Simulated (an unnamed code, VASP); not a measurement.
**Cross-check of RbSnH3 between VASP and the unnamed code**

Aim: how closely do two programs agree when they are given the same cell, functional and k mesh? The cell is generated by rule, not measured, and may not be a known phase. The cell is taken from a series of runs on this material, whose earlier steps may have relaxed, scaled, displaced or heated it; both programs get it as it stands.

Program: the unnamed code. Level of theory: plane waves, with VASP 6.6.1 beside it; LDA. Results are calculated unless marked as measured.

The structure was built from a prototype and need not be the compound's stable phase.

## (1) Set-up

It takes space group Pm-3m (No. 221, cubic). Conventional cell: a = 4.284 Å, b = 4.284 Å, c = 4.284 Å, α = 90.00°, β = 90.00°, γ = 90.00°. Nearest to Rb lie 12 H at 3.03 Å. Nearest to Sn lie 6 H at 2.14 Å. Nearest to H lie 2 Sn at 2.14 Å and 4 Rb at 3.03 Å and 8 H at 3.03 Å. Farther neighbours are not listed.

Structure file:

```
Rb Sn H
1.0
     4.28446    0.00000    0.00000
     0.00000    4.28446    0.00000
     0.00000    0.00000    4.28446
Rb Sn H
1 1 3
Direct
  0.00000 0.00000 0.00000
  0.50000 0.50000 0.50000
  0.50000 0.50000 0.00000
  0.50000 0.00000 0.50000
  0.00000 0.50000 0.50000
```

## (2) VASP: zone-centre phonons, LDA

Second derivatives magnify differences that forces hide, and they need a tight electronic threshold.

Lines of VASP's logs that name or quote its potential files are left out.

INCAR reads:

```
SYSTEM = RbSnH3
PREC = Accurate
ENCUT = 500
EDIFF = 1E-08
NELM = 120
ISMEAR = 0
SIGMA = 0.27211
LREAL = .FALSE.
ALGO = Normal
GGA = PW92
NBANDS = 19
LORBIT = 11
LWAVE = .FALSE.
LCHARG = .FALSE.
ISIF = 2
IBRION = 8
LASPH = .TRUE.
GGA_COMPAT = .FALSE.
KPAR = 2
```

POSCAR reads:

```
RbSnH3
1.0
    4.2844604179      0.0000000000      0.0000000000
    0.0000000000      4.2844604179      0.0000000000
    0.0000000000      0.0000000000      4.2844604179
Rb Sn H
1 1 3
Direct
    0.0000000000      0.0000000000      0.0000000000
    0.5000000000      0.5000000000      0.5000000000
    0.5000000000      0.5000000000      0.0000000000
    0.5000000000      0.0000000000      0.5000000000
    0.0000000000      0.5000000000      0.5000000000
```

KPOINTS reads:

```
Automatic mesh
0
Gamma
6 6 6
0 0 0
```

PAW data sets: Rb_sv, Sn_d and H (LDA family, release 64).

Started as:

```
$ mpirun -np 2 vasp_std
```

The program printed:

```text
[banner, memory and clock lines left out]
running    2 mpi-ranks, on    1 nodes
 distrk:  each k-point on    1 cores,    2 groups
 distr:  one band on    1 cores,    1 groups

 POSCAR found type information on POSCAR RbSnH
 POSCAR found :  3 types and       5 ions
|                                                                             |
|               ----> ADVICE to this user running VASP <----                  |
|                                                                             |
|     You enforced a specific xc type in the INCAR file but a different       |
|     [... a line on the potential file left out ...]
|     I HOPE YOU KNOW WHAT YOU ARE DOING!                                     |
|                                                                             |

 LDA part: xc-table for (Slater(with rela. corr.)+PW92), standard interpolation
 POSCAR, INCAR and KPOINTS ok, starting setup
 FFT: planning ... GRIDC
 FFT: planning ... GRID_SOFT
 FFT: planning ... GRID
 WAVECAR not read
 entering main loop
       N       E                     dE             d eps       ncg     rms          rms(c)
DAV:   1     0.184637369463E+03    0.18464E+03   -0.12500E+04   772   0.157E+03
DAV:   2     0.217031147582E+01   -0.18247E+03   -0.17625E+03   771   0.361E+02
DAV:   3    -0.159895132261E+02   -0.18160E+02   -0.17893E+02   916   0.112E+02
DAV:   4    -0.166796756345E+02   -0.69016E+00   -0.68758E+00  1093   0.208E+01
DAV:   5    -0.167032081497E+02   -0.23533E-01   -0.23526E-01  1019   0.308E+00    0.526E+00
DAV:   6    -0.160262190403E+02    0.67699E+00   -0.59833E-01  1030   0.519E+00    0.301E+00
DAV:   7    -0.158318979375E+02    0.19432E+00   -0.67105E-01   978   0.403E+00    0.114E+00
DAV:   8    -0.158340767703E+02   -0.21788E-02   -0.83538E-02   896   0.229E+00    0.268E-01
DAV:   9    -0.158305041875E+02    0.35726E-02   -0.12292E-02  1073   0.963E-01    0.112E-01
DAV:  10    -0.158305051579E+02   -0.97041E-06   -0.11674E-03   923   0.222E-01    0.234E-02
DAV:  11    -0.158305121054E+02   -0.69476E-05   -0.98901E-05  1084   0.871E-02    0.180E-02
DAV:  12    -0.158305052084E+02    0.68970E-05   -0.69611E-05   920   0.432E-02    0.135E-02
DAV:  13    -0.158305016561E+02    0.35523E-05   -0.13955E-05   946   0.201E-02    0.127E-03
DAV:  14    -0.158305017208E+02   -0.64714E-07   -0.78714E-07   872   0.482E-03    0.586E-04
DAV:  15    -0.158305017210E+02   -0.23647E-09   -0.34359E-08   842   0.101E-03
   1 F= -.15830502E+02 E0= -.15799636E+02  d E =-.617308E-01
 Linear response reoptimize wavefunctions to high precision
DAV:   1    -0.158305017202E+02    0.84447E-09   -0.99280E-09   927   0.585E-04
DAV:   2    -0.158305017203E+02   -0.15143E-09   -0.78964E-10   487   0.205E-04
DAV:   3    -0.158305017203E+02    0.18190E-10   -0.12973E-10   488   0.930E-05
 Linear response DOF=           4
 Linear response progress:
  Degree of freedom:   1/  4
       N       E                     dE             d eps       ncg     rms          rms(c)
RMM:   1    -0.226024754208E+00   -0.22602E+00    0.19703E-01  2596   0.209E+00
RMM:   2    -0.231019707141E+00   -0.49950E-02   -0.24101E-02  2971   0.495E-01    0.277E-02
RMM:   3    -0.232063545155E+00   -0.10438E-02   -0.56652E-03  3235   0.204E-01    0.168E-02
RMM:   4    -0.232215430900E+00   -0.15189E-03   -0.12792E-03  3339   0.852E-02    0.159E-02
RMM:   5    -0.232321587977E+00   -0.10616E-03   -0.36700E-04  3189   0.449E-02    0.274E-03
RMM:   6    -0.232325620748E+00   -0.40328E-05   -0.97929E-05  3361   0.205E-02    0.235E-03
RMM:   7    -0.232328597369E+00   -0.29766E-05   -0.31856E-05  3290   0.113E-02    0.524E-04
RMM:   8    -0.232327535271E+00    0.10621E-05   -0.13506E-05  3334   0.541E-03    0.882E-04
RMM:   9    -0.232329960762E+00   -0.24255E-05   -0.50632E-06  3213   0.407E-03    0.516E-04
RMM:  10    -0.232328769545E+00    0.11912E-05   -0.31588E-06  3313   0.208E-03    0.239E-04
RMM:  11    -0.232328908378E+00   -0.13883E-06   -0.67823E-07  3407   0.143E-03    0.242E-04
RMM:  12    -0.232328845453E+00    0.62925E-07   -0.67258E-07  3457   0.739E-04    0.353E-04
RMM:  13    -0.232328802969E+00    0.42484E-07   -0.28606E-07  3197   0.526E-04    0.427E-04
RMM:  14    -0.232329140331E+00   -0.33736E-06   -0.15395E-07  3204   0.327E-04    0.351E-04
[...]
RMM:  19    -0.232329665574E+00   -0.75317E-07   -0.32696E-08  3046   0.833E-05    0.458E-05
RMM:  20    -0.232329686735E+00   -0.21161E-07   -0.64154E-08  2957   0.651E-05    0.383E-05
RMM:  21    -0.232329704786E+00   -0.18051E-07   -0.10259E-08  2939   0.585E-05    0.368E-05
RMM:  22    -0.232329680428E+00    0.24358E-07   -0.40440E-08  2734   0.547E-05    0.287E-05
RMM:  23    -0.232329566762E+00    0.11367E-06    0.84263E-10  2726   0.550E-05    0.140E-05
RMM:  24    -0.232329505542E+00    0.61220E-07   -0.31399E-08  2819   0.524E-05    0.782E-06
RMM:  25    -0.232329494141E+00    0.11401E-07   -0.27237E-09  2706   0.510E-05    0.353E-06
RMM:  26    -0.232329493648E+00    0.49226E-09   -0.27442E-08  2242   0.501E-05    0.215E-06
 first order change of Fermi-energy  -0.10237E-03
 force on displaced ion       1 direction 1 :  -1.119  -0.000   0.000
 Linear response progress:
  Degree of freedom:   2/  4
       N       E                     dE             d eps       ncg     rms          rms(c)
RMM:   1    -0.220110420474E+00   -0.22011E+00    0.42984E-01  1984   0.880E+00
RMM:   2    -0.225741501742E+00   -0.56311E-02   -0.12881E-02  2549   0.750E-01    0.844E-02
RMM:   3    -0.225560518037E+00    0.18098E-03   -0.96104E-04  2872   0.207E-01    0.468E-02
RMM:   4    -0.225349463592E+00    0.21105E-03   -0.12404E-04  2941   0.734E-02    0.789E-03
RMM:   5    -0.225362750973E+00   -0.13287E-04   -0.11841E-05  3078   0.225E-02    0.460E-03
RMM:   6    -0.225374658511E+00   -0.11908E-04   -0.28933E-06  3048   0.842E-03    0.718E-04
RMM:   7    -0.225371786744E+00    0.28718E-05   -0.69618E-07  3335   0.335E-03    0.392E-04
RMM:   8    -0.225368637726E+00    0.31490E-05   -0.23025E-07  3318   0.151E-03    0.677E-05
RMM:   9    -0.225368427710E+00    0.21002E-06    0.12859E-07  3536   0.791E-04    0.318E-05
RMM:  10    -0.225368350454E+00    0.77255E-07    0.72521E-07  3535   0.468E-04    0.163E-05
RMM:  11    -0.225368251059E+00    0.99395E-07    0.36807E-07  3550   0.316E-04    0.872E-06
RMM:  12    -0.225368205458E+00    0.45601E-07    0.29199E-07  3638   0.230E-04    0.583E-06
RMM:  13    -0.225368169696E+00    0.35762E-07    0.19230E-07  3477   0.177E-04    0.432E-06
RMM:  14    -0.225368165603E+00    0.40931E-08    0.13147E-07  3382   0.142E-04    0.547E-06
RMM:  15    -0.225368185548E+00   -0.19945E-07    0.10402E-07  3281   0.120E-04    0.792E-06
RMM:  16    -0.225368123341E+00    0.62207E-07    0.62190E-08  3247   0.106E-04    0.271E-06
RMM:  17    -0.225368082112E+00    0.41229E-07    0.39535E-08  3314   0.956E-05    0.177E-06
RMM:  18    -0.225368059126E+00    0.22986E-07    0.33225E-08  3350   0.875E-05    0.352E-06
RMM:  19    -0.225368034503E+00    0.24623E-07    0.26701E-08  3239   0.823E-05    0.583E-06
RMM:  20    -0.225368040178E+00   -0.56748E-08    0.15967E-08  2847   0.783E-05    0.491E-06
 first order change of Fermi-energy  -0.96234E-04
 force on displaced ion       2 direction 1 :   0.009   0.000  -0.000
 Linear response progress:
  Degree of freedom:   3/  4
       N       E                     dE             d eps       ncg     rms          rms(c)
RMM:   1    -0.149576637900E-01   -0.14958E-01   -0.81493E-03  4368   0.350E-01
RMM:   2    -0.146606954210E-01    0.29697E-03   -0.31122E-04  4418   0.672E-02    0.627E-02
RMM:   3    -0.149097306973E-01   -0.24904E-03   -0.81551E-05  4518   0.342E-02    0.357E-02
RMM:   4    -0.153807003625E-01   -0.47097E-03   -0.76925E-05  4458   0.318E-02    0.357E-03
RMM:   5    -0.154207092688E-01   -0.40009E-04   -0.72505E-06  4952   0.105E-02    0.830E-04
RMM:   6    -0.154170571868E-01    0.36521E-05   -0.11626E-06  5127   0.300E-03    0.597E-04
RMM:   7    -0.154177495950E-01   -0.69241E-06   -0.18258E-07  5205   0.116E-03    0.118E-04
RMM:   8    -0.154175026064E-01    0.24699E-06    0.76975E-08  5268   0.555E-04    0.348E-05
RMM:   9    -0.154174453710E-01    0.57235E-07    0.19051E-08  5377   0.257E-04    0.242E-05
RMM:  10    -0.154174743206E-01   -0.28950E-07    0.32615E-08  5546   0.137E-04    0.175E-05
RMM:  11    -0.154174362395E-01    0.38081E-07    0.51730E-09  5441   0.809E-05    0.450E-06
RMM:  12    -0.154174463806E-01   -0.10141E-07    0.12241E-08  5665   0.518E-05    0.236E-06
RMM:  13    -0.154174452747E-01    0.11059E-08   -0.46331E-10  5087   0.345E-05    0.231E-06
 first order change of Fermi-energy  -0.18155E-03
 force on displaced ion       3 direction 1 :  -1.177   0.000   0.000
 Linear response progress:
  Degree of freedom:   4/  4
       N       E                     dE             d eps       ncg     rms          rms(c)
RMM:   1    -0.164915950959E-01   -0.16492E-01    0.62339E-04  2724   0.571E-01
RMM:   2    -0.165918789224E-01   -0.10028E-03   -0.14302E-03  2809   0.136E-01    0.117E-01
RMM:   3    -0.169905849106E-01   -0.39871E-03   -0.12786E-04  2775   0.445E-02    0.684E-02
RMM:   4    -0.179771854233E-01   -0.98660E-03   -0.10440E-04  2670   0.474E-02    0.645E-03
RMM:   5    -0.179875958918E-01   -0.10410E-04   -0.55184E-06  3027   0.963E-03    0.265E-03
RMM:   6    -0.179957726665E-01   -0.81768E-05   -0.79379E-07  3124   0.261E-03    0.238E-04
RMM:   7    -0.179942343348E-01    0.15383E-05   -0.49487E-08  3223   0.843E-04    0.131E-04
RMM:   8    -0.179942977811E-01   -0.63446E-07    0.21935E-07  3315   0.323E-04    0.461E-05
RMM:   9    -0.179944024803E-01   -0.10470E-06   -0.15936E-07  3394   0.143E-04    0.125E-05
RMM:  10    -0.179943802714E-01    0.22209E-07    0.10706E-07  3324   0.705E-05    0.443E-06
RMM:  11    -0.179943817736E-01   -0.15021E-08   -0.66183E-08  3471   0.365E-05    0.166E-06
 first order change of Fermi-energy   0.29111E-04
 force on displaced ion       3 direction 3 :  -0.000   0.000   5.555
 Linear response finished
```

(Part 1 of 2 ends here.)

[Lines on the potential files, build, host, timing and source positions are cut from VASP's logs without a mark.]

[Logs are printed without paths, hosts, clocks, repeated set-up lines and the standing remarks that a program may print on its own settings, such as how far it seeks lower states.]

[Hosts, paths, dates, database ids (printed as entryN), source tags and the programs' standing remarks are cut or masked in the printed files.]

[VASP runs that did not converge can be left out without a line of their own.]
